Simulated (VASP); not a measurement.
# YSe (P1) in VASP: single point with PBE

Aim: the single point of YSe with PBE.

Program: VASP 6.6.1. These are calculated values, not measurements. Logs are shortened: lines on timing, memory, paths and dates and some standing lists are left out, and cuts for length are marked.

**1. The cell of the first run**

The typed cell holds 2 atoms: a = 3.935 Å, b = 3.918 Å, c = 3.930 Å, α = 60.34°, β = 59.99°, γ = 60.13°.

**2. Single point, PBE**

Contents of INCAR:

```
ALGO = Normal
EDIFF = 1E-6
ENCUT = 500
GGA = PE
GGA_COMPAT = F
ISIF = 2
ISMEAR = -1
LASPH = T
LCHARG = T
LELF = T
LREAL = F
LVHAR = T
LWAVE = F
NBANDS = 16
NELM = 120
PREC = Accurate
SIGMA = 0.1
```

Contents of KPOINTS:

```
Automatic mesh
0
Gamma
  6 6 6
  0.5 0.5 0.5
```

Contents of POSCAR:

```
YSe
1.0
   -0.0062040000      2.7873640000      2.7773570000
    2.7653790000     -0.0047100000      2.7758640000
    2.7689550000      2.7894460000     -0.0082860000
Se Y
1 1
Direct
    0.4884670000      0.5187330000      0.5033640000
    0.9799550000      0.9771520000      0.0098390000
```

Potentials or basis: VASP PAW PBE potentials, release 64 (Se, Y_sv).

The run is started by

```bash
$ cat potpaw_PBE.64/Se/POTCAR potpaw_PBE.64/Y_sv/POTCAR > POTCAR
$ mpirun -np 1 vasp_std > vasp.out
```

OUTCAR:

```text
EDIFF = 1E-6
   ENCUT = 500
   GGA = PE
   ISIF = 2
   ISMEAR = -1
   LASPH = T
   LREAL = F
   NELM = 120
   PREC = Accurate

 ion  position               nearest neighbor table
   1  0.488  0.519  0.503-   2 2.64   2 2.68   2 2.79   2 2.80   2 2.87   2 2.92
   2  0.980  0.977  0.010-   1 2.64   1 2.68   1 2.79   1 2.80   1 2.87   1 2.92

  LATTYP: Found a triclinic cell.
 ALAT       =     3.9348632077
 B/A-ratio  =     0.9992948001
 C/A-ratio  =     0.9957805748
 COS(alpha) =     0.0037781340
 COS(beta)  =     0.4980782740
 COS(gamma) =     0.5007771347

  Lattice vectors:

 A1 = (  -0.0062040000,   2.7873640000,   2.7773570000)
 A2 = (  -2.7751590000,  -0.0020820000,   2.7856430000)
 A3 = (   2.7653790000,  -0.0047100000,   2.7758640000)

Analysis of symmetry for initial positions (statically):
=====================================================================
 Subroutine PRICEL returns:
 Original cell was already a primitive cell.

 Routine SETGRP: Setting up the symmetry group for a
 triclinic supercell.

 Subroutine GETGRP returns: Found  1 space group operations
 (whereof  1 operations were pure point group operations)
 out of a pool of  2 trial point group operations.

The static configuration has the point symmetry C_1 .

Analysis of symmetry for dynamics (positions and initial velocities):
=====================================================================
 Subroutine PRICEL returns:
 Original cell was already a primitive cell.

 Routine SETGRP: Setting up the symmetry group for a
 triclinic supercell.

 Subroutine GETGRP returns: Found  1 space group operations
 (whereof  1 operations were pure point group operations)
 out of a pool of  2 trial point group operations.

The dynamic configuration has the point symmetry C_1 .

 Subroutine INISYM returns: Found  1 space group operations
 (whereof  1 operations are pure point group operations),
 and found     1 'primitive' translations

----------------------------------------------------------------------------------------

                                     Primitive cell

  volume of cell :      42.9967

  direct lattice vectors                    reciprocal lattice vectors
    -0.006204000  2.787364000  2.777357000    -0.180085657  0.179296590  0.179709662
     2.765379000 -0.004710000  2.775864000     0.180720585 -0.178858619  0.179906748
     2.768955000  2.789446000 -0.008286000     0.180256392  0.179029354 -0.179271756

  length of vectors
     3.934863208  3.918260347  3.930418481     0.311245360  0.311475157  0.310937677

  position of ions in fractional coordinates (direct lattice)
     0.488467000  0.518733000  0.503364000
     0.979955000  0.977152000  0.009839000

  ion indices of the primitive-cell ions
   primitive index   ion index
                 1           1
                 2           2

----------------------------------------------------------------------------------------

 KPOINTS: Automatic mesh

Automatic generation of k-mesh.
 Grid dimensions read from file:
 generate k-points for:    6    6    6

 Generating k-lattice:

  Cartesian coordinates                     Fractional coordinates (reciprocal lattice)
    -0.030014276  0.029882765  0.029951610     0.166666667 -0.000000000 -0.000000000
     0.030120097 -0.029809770  0.029984458     0.000000000  0.166666667  0.000000000
     0.030042732  0.029838226 -0.029878626     0.000000000  0.000000000  0.166666667

  Length of vectors
     0.051874227  0.051912526  0.051822946

  Shift w.r.t. Gamma in fractional coordinates (k-lattice)
     0.500000000  0.500000000  0.500000000

 Subroutine IBZKPT returns following result:
 ===========================================

 Found    108 irreducible k-points:

 Following reciprocal coordinates:
            Coordinates               Weight
  0.083333  0.083333  0.083333      2.000000
  0.250000  0.083333  0.083333      2.000000
  0.416667  0.083333  0.083333      2.000000
 -0.416667  0.083333  0.083333      2.000000
 -0.250000  0.083333  0.083333      2.000000
 -0.083333  0.083333  0.083333      2.000000
[... 16 lines left out ...]
 -0.250000 -0.416667  0.083333      2.000000
 -0.083333 -0.416667  0.083333      2.000000
 [... further k-points ...]
   k-points           NKPTS =    108   k-points in BZ     NKDIM =    108   number of bands    NBANDS=     16
   number of dos      NEDOS =    301   number of ions     NIONS =      2
   total plane-waves  NPLWV =  27000
   dimension x,y,z NGX =    30 NGY =   30 NGZ =   30
   dimension x,y,z NGXF=    60 NGYF=   60 NGZF=   60
   ions per type =               1   1
   NGX,Y,Z   is equivalent  to a cutoff of  12.67, 12.73, 12.69 a.u.
   NGXF,Y,Z  is equivalent  to a cutoff of  25.35, 25.46, 25.38 a.u.
 SYSTEM =  unknown system
   PREC   = accura    normal or accurate (medium, high low for compatibility)
   ISTART =      0    job   : 0-new  1-cont  2-samecut
   ICHARG =      2    charge: 1-file 2-atom 10-const
   ISPIN  =      1    spin polarized calculation?
   LNONCOLLINEAR =      F non collinear calculations
   LSORBIT =      F    spin-orbit coupling
   LASPH  =      T    aspherical Exc in radial PAW
   ENCUT  =  500.0 eV  36.75 Ry    6.06 a.u.   7.17  7.14  7.17*2*pi/ulx,y,z
   NELM   =    120;   NELMIN=  2; NELMDL= -5     # of ELM steps
   EDIFF  = 0.1E-05   stopping-criterion for ELM
   LREAL  =      F    real-space projection
   EDIFFG = 0.1E-04   stopping-criterion for IOM
   NSW    =      0    number of steps for IOM
   IBRION =     -1    ionic relax: 0-MD 1-quasi-New 2-CG
   NFREE  =      0    steps in history (QN), initial steepest desc. (CG)
   ISIF   =      2    stress and relaxation
   ISYM   =      2    0-nonsym 1-usesym 2-fastsym
   POTIM  = 0.5000    time-step for ionic-motion
   TEBEG  =    0.0;   TEEND  =   0.0 temperature during run
   PSTRESS=    0.0 pullay stress
   NELECT =      17.0000    total number of electrons
   NUPDOWN=      -1.0000    fix difference up-down
   EMIN   =  10.00;   EMAX   =-10.00  energy-range for DOS
   EFERMI =   0.00;   METHOD = LEGACY
   ISMEAR =    -1;   SIGMA  =   0.10  broadening in eV -4-tet -1-fermi 0-gaus
   EFERMI_NEDOS =   21; number of points for ismear=-14 and -15
   IALGO  =     38    algorithm
   IMIX   =      4    mixing-type and parameters
     AMIX     =   0.40;   BMIX     =  1.00
     AMIX_MAG =   1.60;   BMIX_MAG =  1.00
  volume/ion in A,a.u.               =      21.50       145.08
  Fermi-wavevector in a.u.,A,eV,Ry     =   1.201562  2.270623 19.643429  1.443751
  Thomas-Fermi vector in A             =   2.337367
   LORBIT       =      0    0 simple, 1 ext, 2 COOP (PROOUT), +10 PAW based schemes
   GGA     = PE    functional components
   LHFCALC =     F    Hartree Fock is set to
   AEXX    =    0.0000 exact exchange contribution
   IVDW    =     0    specifies the selected vdW correction
   LEPSILON=     F    determine dielectric tensor
   LRPA    =     F    only Hartree local field effects (RPA)
 non-spin polarized calculation
  energy-cutoff  :      500.00
  volume of cell :       43.00
 maximum number of plane-waves:      1102
 NGX is ok and might be reduce to    30
   NGX = 15   NGY = 15   NGZ = 15

 number of electron      17.0000000 magnetization

 Free energy of the ion-electron system (eV)
  ---------------------------------------------------
  ext. energy  EPLUGINS =         0.00000000
  ---------------------------------------------------
  free energy    TOTEN  =       -13.21529547 eV

  energy without entropy =      -13.18945781  energy(sigma->0) =      -13.20237664

 E-fermi :   6.7471     XC(G=0): -10.6228

 val. band max:        6.7224891344   @ k =   0.0833   0.0833   0.0833
 cond. band min:       6.8103883976   @ k =  -0.2500   0.0833   0.0833
 fundamental gap:      0.0878992632
 Fermi energy:         6.7470984534

 k-point     1 :       0.0833    0.0833    0.0833
  band No.  band energies     occupation
      1     -36.6346      2.00000
      2     -16.6616      2.00000
      3     -16.6396      2.00000
      4     -16.6227      2.00000
      5      -8.6919      2.00000
      6       3.0743      2.00000
[... 8 lines left out ...]
     15      13.2177      0.00000
     16      18.6334      0.00000

 k-point     2 :       0.2500    0.0833    0.0833
  band No.  band energies     occupation
      1     -36.6263      2.00000
      2     -16.7889      2.00000
      3     -16.6580      2.00000
      4     -16.6315      2.00000
      5      -8.3158      2.00000
      6       1.5853      2.00000
[... 8 lines left out ...]
     15      14.4933      0.00000
     16      15.9715      0.00000

 k-point     3 :       0.4167    0.0833    0.0833
  band No.  band energies     occupation
      1     -36.6135      2.00000
      2     -16.9857      2.00000
      3     -16.6707      2.00000
      4     -16.6469      2.00000
      5      -7.6925      2.00000
      6       0.0954      2.00000
[... 8 lines left out ...]
     15      14.3236      0.00000
     16      14.5859      0.00000

 k-point     4 :      -0.4167    0.0833    0.0833
  band No.  band energies     occupation
      1     -36.6090      2.00000
      2     -17.0530      2.00000
      3     -16.6694      2.00000
      4     -16.6566      2.00000
      5      -7.4559      2.00000
      6      -0.3522      2.00000
[... 8 lines left out ...]
     15      13.6576      0.00000
     16      14.2258      0.00000
[... 324 lines left out ...]
 k-point    22 :      -0.4167   -0.4167    0.0833
  band No.  band energies     occupation
      1     -36.6014      2.00000
      2     -16.9401      2.00000
      3     -16.7578      2.00000
      4     -16.7302      2.00000
      5      -8.0325      2.00000
      6       1.1528      2.00000
[... 8 lines left out ...]
     15      15.0651      0.00000
     16      17.2627      0.00000

 k-point    23 :      -0.2500   -0.4167    0.0833
  band No.  band energies     occupation
      1     -36.6053      2.00000
      2     -16.9287      2.00000
      3     -16.7634      2.00000
      4     -16.7021      2.00000
      5      -7.8768      2.00000
      6       0.7533      2.00000
[... 8 lines left out ...]
     15      14.0576      0.00000
     16      15.5032      0.00000

 k-point    24 :      -0.0833   -0.4167    0.0833
  band No.  band energies     occupation
      1     -36.6092      2.00000
      2     -17.0023      2.00000
      3     -16.7076      2.00000
      4     -16.6542      2.00000
      5      -7.5971      2.00000
      6      -0.0243      2.00000
[... 8 lines left out ...]
     15      13.5441      0.00000
     16      14.3733      0.00000

 [... further k-points ...]

------------------------ aborting loop because EDIFF is reached ----------------------------------------

  FORCE on cell =-STRESS in cart. coord.  units (eV):
  Direction    XX          YY          ZZ          XY          YZ          ZX
  --------------------------------------------------------------------------------------
  -------------------------------------------------------------------------------------
  Total        3.5974203      2.6208779      3.7972273      0.0575199      0.0654406     -0.0912404
  in kB      134.0500348     97.6613087    141.4954083      2.1433554      2.4385000     -3.3998759
  external PRESSURE =     124.4022506 kB  Pullay stress =       0.0000000 kB

 VOLUME and BASIS-vectors are now :
 -----------------------------------------------------------------------------
  energy-cutoff  :      500.00
  volume of cell :       43.00
      direct lattice vectors                 reciprocal lattice vectors
    -0.006204000  2.787364000  2.777357000    -0.180085657  0.179296590  0.179709662
     2.765379000 -0.004710000  2.775864000     0.180720585 -0.178858619  0.179906748
     2.768955000  2.789446000 -0.008286000     0.180256392  0.179029354 -0.179271756

 POSITION                                       TOTAL-FORCE (eV/Angst)
 -----------------------------------------------------------------------------------
      2.82526      2.76320      2.79241        -0.926424     -0.075630     -1.304717
      2.72336      2.75433      5.43404         0.926424      0.075630      1.304717
 -----------------------------------------------------------------------------------
    total drift:                               -0.000015     -0.000024     -0.000030

  FREE ENERGIE OF THE ION-ELECTRON SYSTEM (eV)
  ---------------------------------------------------
  free  energy   TOTEN  =       -13.2152954659 eV

  energy  without entropy=      -13.1894578118  energy(sigma->0) =      -13.20237664
```

It took 1.8 min on 1 thread of Intel Xeon 8481C, shared host; peak memory 0.24 GiB.

Results:

```
Free energy            : -13.2153 eV
Pressure               : 12.4 GPa
Largest force          : 1.602 eV/Å
Band gap on the k mesh : zero (an odd number of electrons rules out a gap without spin polarisation)
```

Forces in eV/Å, atoms in the order of the input:
```
Se  -0.926 -0.076 -1.305
Y    0.926  0.076  1.305
```

Stress tensor (GPa, compression positive):
```
13.41  0.21 -0.34
 0.21  9.77  0.24
-0.34  0.24 14.15
```

Caveat: the cell stands under pressure; an odd number of electrons without spin polarisation forces a metal; a magnetic or distorted state may lie lower.

The gap in the log of VASP goes by the Fermi energy; the results here count the filled bands.